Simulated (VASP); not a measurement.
# CrAs (relaxed from the CsCl type structure, space group Pm-3m): computed properties

The numbers are results of PBEsol GGA, VASP's PBE PAW potentials (set 64) (plane waves; VASP), not measurements.

```json
{
  "space_group": "Pm-3m (221)",
  "cell": "a = 2.9431 Å, b = 2.9431 Å, c = 2.9431 Å, α = 90.00°, β = 90.00°, γ = 90.00°",
  "volume_per_atom": "12.75 Å³/atom",
  "band gap (over mesh and band path)": "none (metal, semimetal or under 0.01 eV)",
  "density": "8.27 g/cm³"
}
```

```yaml
crystal:
  lattice:
    - [2.94312, 0.00000, 0.00000]
    - [0.00000, 2.94312, 0.00000]
    - [0.00000, 0.00000, 2.94312]
  atoms:
    - { symbol: Cr, position: [0.00000, 0.00000, 0.00000] }
    - { symbol: As, position: [0.50000, 0.50000, 0.50000] }
```

The structure was generated: CrAs was put into the CsCl type type (Pm-3m), which need not be its known phase. It was relaxed first, which changed the volume by -32 %. Symmetry was kept, so distortions that lower it aren't found. No magnetic moments were set and no magnetic order was tried, though chromium compounds are often magnetic. A magnetic state could lie lower and have a larger volume.
